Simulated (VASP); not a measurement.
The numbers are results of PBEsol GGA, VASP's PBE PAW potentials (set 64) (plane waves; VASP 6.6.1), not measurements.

Input for VASP

KPOINTS:
```
k-points along high-symmetry lines
12
Line-mode
Reciprocal
  0.000000   0.000000   0.000000 ! GAMMA
  0.000000   0.000000  -0.500000 ! T

  0.000000   0.000000  -0.500000 ! T
 -0.328125   0.328125  -0.500000 ! H_2

 -0.343750   0.328125  -0.187500 ! H_0
  0.000000   0.500000   0.500000 ! L

  0.000000   0.500000   0.500000 ! L
  0.000000   0.000000   0.000000 ! GAMMA

  0.000000   0.000000   0.000000 ! GAMMA
 -0.335937   0.335937   0.000000 ! S_0

 -0.335937   0.328125  -0.343750 ! S_2
 -0.500000   0.000000  -1.000000 ! F

 -0.500000   0.000000  -1.000000 ! F
  0.000000   0.000000   0.000000 ! GAMMA
```

POSCAR:
```
Au3Cu
1
   -0.0000000000     2.0083520732     2.0083520732
    2.0083520732    -0.0000000000     2.0083520732
    7.8910165256     7.8910165256     0.1423917676
Cu Au
1 3
Direct
  0.0000000000   0.0000000000   0.0000000000
  0.0266966726   0.0266966726   0.2299774956
  0.0000000000   0.0000000000   0.5000000000
  0.9733033274   0.9733033274   0.7700225044
```

**INCAR**
```
ICHARG  =  11   ! fixed density
LCHARG  =  F
PREC  =  Accurate
SIGMA  =  0.05   ! width (eV)
ENCUT  =  400
ALGO  =  Normal   ! blocked Davidson
ISMEAR  =  0   ! Gaussian
LMAXMIX  =  6
LASPH  =  T
GGA  =  PS
LWAVE  =  F
SYSTEM  =  Au3Cu
NELM  =  100
LORBIT  =  11   ! lm-projected
LREAL  =  F
EDIFF  =  1E-7
```

POTCAR, in this order: Cu Au (PBE.64 set). Program: vasp_std. Read from the step before: CHGCAR.

What VASP printed:

OUTCAR:
```
 ion  position               nearest neighbor table
   1  0.000  0.000  0.000-   2 2.65   2 2.65   4 2.65   4 2.65   4 2.65   2 2.65
   2  0.027  0.027  0.230-   1 2.65   1 2.65   1 2.65   3 2.94   3 2.94   3 2.94
   3  0.000  0.000  0.500-   2 2.94   4 2.94   4 2.94   4 2.94   2 2.94   2 2.94
   4  0.973  0.973  0.770-   1 2.65   1 2.65   1 2.65   3 2.94   3 2.94   3 2.94
  LATTYP: Found a trigonal (rhomboedric) cell.
 ALAT       =     9.1772424250
 COS(alpha) =     0.9521088474
 Subroutine PRICEL returns:
 Original cell was already a primitive cell.
 Subroutine GETGRP returns: Found 12 space group operations
The static configuration has the point symmetry D_3d.
The dynamic configuration has the point symmetry D_3d.
 Subroutine INISYM returns: Found 12 space group operations
   k-points           NKPTS =     84   k-points in BZ     NKDIM =     84   number of bands    NBANDS=     26
   number of dos      NEDOS =    301   number of ions     NIONS =      4
   total plane-waves  NPLWV =  32000
   dimension x,y,z NGX =    20 NGY =   20 NGZ =   80
   dimension x,y,z NGXF=    40 NGYF=   40 NGZF=  160
   ions per type =               1   3
   PREC   = accura    normal or accurate (medium, high low for compatibility)
   ISTART =      0    job   : 0-new  1-cont  2-samecut
   ICHARG =     11    charge: 1-file 2-atom 10-const
   ISPIN  =      1    spin polarized calculation?
   LNONCOLLINEAR =      F non collinear calculations
...
```

### OSZICAR
```
       N       E                     dE             d eps       ncg     rms          rms(c)
DAV:   1     0.330968109470E+03    0.33097E+03   -0.19104E+04  4424   0.173E+03
DAV:   2     0.214240784311E+00   -0.33075E+03   -0.31339E+03  4862   0.386E+02
DAV:   3    -0.198249913895E+02   -0.20039E+02   -0.19197E+02  5038   0.101E+02
DAV:   4    -0.202849515927E+02   -0.45996E+00   -0.45799E+00  5114   0.145E+01
DAV:   5    -0.202963675178E+02   -0.11416E-01   -0.11412E-01  5604   0.242E+00
DAV:   6    -0.202967949711E+02   -0.42745E-03   -0.42744E-03  5688   0.381E-01
DAV:   7    -0.202968016017E+02   -0.66307E-05   -0.66313E-05  5768   0.410E-02
DAV:   8    -0.202968016399E+02   -0.38220E-07   -0.37874E-07  3832   0.366E-03
   1 F= -.20296802E+02 E0= -.20296299E+02  d E =-.100595E-02
```

### OUTCAR
```
 val. band max:        8.6762529280   @ k =  -0.4545   0.0000  -0.9091

 cond. band min:       8.6962214790   @ k =  -0.0305   0.0305   0.0000



 k-point     1 :       0.0000    0.0000    0.0000
  band No.  band energies     occupation
      1      -0.9621      2.00000
      2       0.5187      2.00000
      3       1.0044      2.00000
      4       2.4624      2.00000
      5       3.9647      2.00000
      6       4.0585      2.00000
      7       4.1728      2.00000
      8       4.1728      2.00000
      9       4.3564      2.00000
     10       4.3564      2.00000
     11       4.3601      2.00000
     12       4.3601      2.00000
     13       5.4758      2.00000
     14       5.4758      2.00000
     15       5.9204      2.00000
     16       5.9204      2.00000
     17       6.2201      2.00000
     18       6.2201      2.00000
     19       6.2242      2.00000
     20       6.7429      2.00000
     21       6.7429      2.00000
     22       7.3428      2.00000
     23       7.3428      2.00000
     24       8.2151      2.00000
     25      12.5305      0.00000
     26      20.6626      0.00000

 k-point     2 :       0.0000    0.0000   -0.0455
  band No.  band energies     occupation
      1      -0.9579      2.00000
      2       0.4991      2.00000
      3       1.0161      2.00000
      4       2.4628      2.00000
      5       3.9416      2.00000
      6       4.0972      2.00000
      7       4.1736      2.00000
      8       4.1736      2.00000
      9       4.3526      2.00000
     10       4.3526      2.00000
     11       4.3633      2.00000
     12       4.3633      2.00000
     13       5.4757      2.00000
     14       5.4757      2.00000
     15       5.9132      2.00000
     16       5.9132      2.00000
     17       6.2239      2.00000
     18       6.2292      2.00000
     19       6.2292      2.00000
     20       6.7427      2.00000
     21       6.7427      2.00000
     22       7.3410      2.00000
     23       7.3410      2.00000
...
```

The density is held fixed in this step, so its total energy and stress have no physical meaning. The alloy is a metal: the "val. band max" and "cond. band min" are only the highest filled and lowest empty levels among the sampled k-points, and their spacing is no band gap. Unless said otherwise, spin-orbit coupling is left out, though it shifts the bands of the heavy elements here.

The structure was generated: Au3Cu was put into an ordered model structure (R-3m), which need not be its known phase. It was relaxed first.
